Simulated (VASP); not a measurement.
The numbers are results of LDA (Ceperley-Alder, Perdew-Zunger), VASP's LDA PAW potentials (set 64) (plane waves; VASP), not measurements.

VASP ran on this input.

**POSCAR**
```
CdSe
1
    0.0000000000     3.0120523567     3.0120523567
    3.0120523567     0.0000000000     3.0120523567
    3.0120523567     3.0120523567     0.0000000000
Cd Se
1 1
Direct
  0.0000000000   0.0000000000   0.0000000000
  0.2500000000   0.2500000000   0.2500000000
```

**KPOINTS**
```
Regular mesh
0
gamma
  8 8 8
```

### INCAR
```
SYSTEM=CdSe
PREC=Accurate; ENCUT=500; LREAL=.FALSE.
LASPH=.TRUE.
EDIFF=1E-6; NELM=100; ALGO=Normal
LMAXMIX=4
ISMEAR=0; SIGMA=0.05
IBRION=2; NSW=40; ISIF=3
EDIFFG=-0.02
LWAVE=.FALSE.; LCHARG=.FALSE.
```

POTCAR, in this order: Cd Se (LDA.64 set). Program: vasp_std.

Output

### OUTCAR
```
 ion  position               nearest neighbor table
   1  0.000  0.000  0.000-   2 2.61   2 2.61   2 2.61   2 2.61
   2  0.250  0.250  0.250-   1 2.61   1 2.61   1 2.61   1 2.61
  LATTYP: Found a face centered cubic cell.
 ALAT       =     6.0241047134
 Subroutine PRICEL returns:
 Original cell was already a primitive cell.
 Subroutine GETGRP returns: Found 24 space group operations
The static configuration has the point symmetry T_d .
The dynamic configuration has the point symmetry T_d .
 Subroutine INISYM returns: Found 24 space group operations
 Subroutine IBZKPT returns following result:
 Found     29 irreducible k-points:

 Following reciprocal coordinates:
            Coordinates               Weight
  0.000000  0.000000  0.000000      1.000000
  0.125000  0.000000  0.000000      8.000000
  0.250000  0.000000  0.000000      8.000000
  0.375000  0.000000  0.000000      8.000000
  0.500000  0.000000  0.000000      4.000000
  0.125000  0.125000  0.000000      6.000000
  0.250000  0.125000  0.000000     24.000000
  0.375000  0.125000  0.000000     24.000000
  0.500000  0.125000  0.000000     24.000000
 -0.375000  0.125000  0.000000     24.000000
 -0.250000  0.125000  0.000000     24.000000
 -0.125000  0.125000  0.000000     12.000000
  0.250000  0.250000  0.000000      6.000000
  0.375000  0.250000  0.000000     24.000000
  0.500000  0.250000  0.000000     24.000000
 -0.375000  0.250000  0.000000     24.000000
 -0.250000  0.250000  0.000000     12.000000
  0.375000  0.375000  0.000000      6.000000
  0.500000  0.375000  0.000000     24.000000
 -0.375000  0.375000  0.000000     12.000000
  0.500000  0.500000  0.000000      3.000000
  0.375000  0.250000  0.125000     24.000000
  0.500000  0.250000  0.125000     48.000000
 -0.375000  0.250000  0.125000     24.000000
  0.500000  0.375000  0.125000     24.000000
 -0.375000  0.375000  0.125000     48.000000
 -0.250000  0.375000  0.125000     24.000000
 -0.375000  0.500000  0.125000     12.000000
 -0.250000  0.500000  0.250000      6.000000
   k-points           NKPTS =     29   k-points in BZ     NKDIM =     29   number of bands    NBANDS=     13
   number of dos      NEDOS =    301   number of ions     NIONS =      2
   total plane-waves  NPLWV =  32768
   dimension x,y,z NGX =    32 NGY =   32 NGZ =   32
   dimension x,y,z NGXF=    64 NGYF=   64 NGZF=   64
   ions per type =               1   1
   PREC   = accura    normal or accurate (medium, high low for compatibility)
   ISTART =      0    job   : 0-new  1-cont  2-samecut
   ICHARG =      2    charge: 1-file 2-atom 10-const
   ISPIN  =      1    spin polarized calculation?
   LNONCOLLINEAR =      F non collinear calculations
   LSORBIT =      F    spin-orbit coupling
   INIWAV =      1    electr: 0-lowe 1-rand  2-diag
   ENCUT  =  500.0 eV  36.75 Ry    6.06 a.u.   7.77  7.77  7.77*2*pi/ulx,y,z
   NELM   =    100;   NELMIN=  2; NELMDL= -5     # of ELM steps
   EDIFF  = 0.1E-05   stopping-criterion for ELM
   LREAL  =      F    real-space projection
   NLSPLINE    = F    spline interpolate recip. space projectors
   LMAXMIX     =    4 max onsite mixed and CHGCAR
   VOSKOWN=      0    Vosko Wilk Nusair interpolation
   EDIFFG = -.2E-01   stopping-criterion for IOM
   NSW    =     40    number of steps for IOM
   NBLOCK =      1;   KBLOCK =     40    inner block; outer block
   IBRION =      2    ionic relax: 0-MD 1-quasi-New 2-CG
   NFREE  =      1    steps in history (QN), initial steepest desc. (CG)
   ISIF   =      3    stress and relaxation
   ISYM   =      2    0-nonsym 1-usesym 2-fastsym
   TEIN   =    0.0    initial temperature
   TEBEG  =    0.0;   TEEND  =   0.0 temperature during run
   SMASS  =  -3.00    Nose mass-parameter (am)
...
```

### OSZICAR
```
       N       E                     dE             d eps       ncg     rms          rms(c)
DAV:   1     0.111257936161E+03    0.11126E+03   -0.88629E+03   754   0.121E+03
DAV:   2    -0.216594845398E+01   -0.11342E+03   -0.10918E+03   844   0.297E+02
DAV:   3    -0.710604621833E+01   -0.49401E+01   -0.49245E+01   904   0.634E+01
DAV:   4    -0.713317775856E+01   -0.27132E-01   -0.27128E-01   824   0.466E+00
DAV:   5    -0.713334337310E+01   -0.16561E-03   -0.16561E-03   904   0.328E-01    0.693E+00
DAV:   6    -0.679303567043E+01    0.34031E+00   -0.64370E-01  1057   0.114E+01    0.529E+00
DAV:   7    -0.676550786076E+01    0.27528E-01   -0.13875E-01   809   0.301E+00    0.221E+00
DAV:   8    -0.676246730806E+01    0.30406E-02   -0.15130E-02   794   0.188E+00    0.218E-01
DAV:   9    -0.676216200330E+01    0.30530E-03   -0.20278E-03   864   0.727E-01    0.511E-02
DAV:  10    -0.676213669345E+01    0.25310E-04   -0.18109E-04   829   0.220E-01    0.336E-02
DAV:  11    -0.676214147806E+01   -0.47846E-05   -0.20516E-05   794   0.472E-02    0.132E-02
DAV:  12    -0.676214094623E+01    0.53183E-06   -0.35883E-06   804   0.308E-02
   1 F= -.67621409E+01 E0= -.67621409E+01  d E =-.676214E+01
```

**OUTCAR**
```
------------------------ aborting loop because EDIFF is reached ----------------------------------------
  FORCE on cell =-STRESS in cart. coord.  units (eV):
  Direction    XX          YY          ZZ          XY          YZ          ZX
  --------------------------------------------------------------------------------------
  Total        0.0063647      0.0063647      0.0063647      0.0000000     -0.0000000      0.0000000
  in kB        0.1865813      0.1865813      0.1865813      0.0000000     -0.0000000      0.0000000
  external PRESSURE =       0.1865813 kB  Pullay stress =       0.0000000 kB
  volume of cell :       54.65
      direct lattice vectors                 reciprocal lattice vectors
     0.000000000  3.012052357  3.012052357    -0.165999771  0.165999771  0.165999771
     3.012052357  0.000000000  3.012052357     0.165999771 -0.165999771  0.165999771
     3.012052357  3.012052357  0.000000000     0.165999771  0.165999771 -0.165999771
  FREE ENERGIE OF THE ION-ELECTRON SYSTEM (eV)
  ---------------------------------------------------
  free  energy   TOTEN  =        -6.7621409462 eV

  energy  without entropy=       -6.7621409462  energy(sigma->0) =       -6.76214095

 reached required accuracy - stopping structural energy minimisation
```
(Selected blocks of OUTCAR.)

The compound is CdSe in the zinc blende structure, whereas wurtzite is the usual form. It was relaxed first.
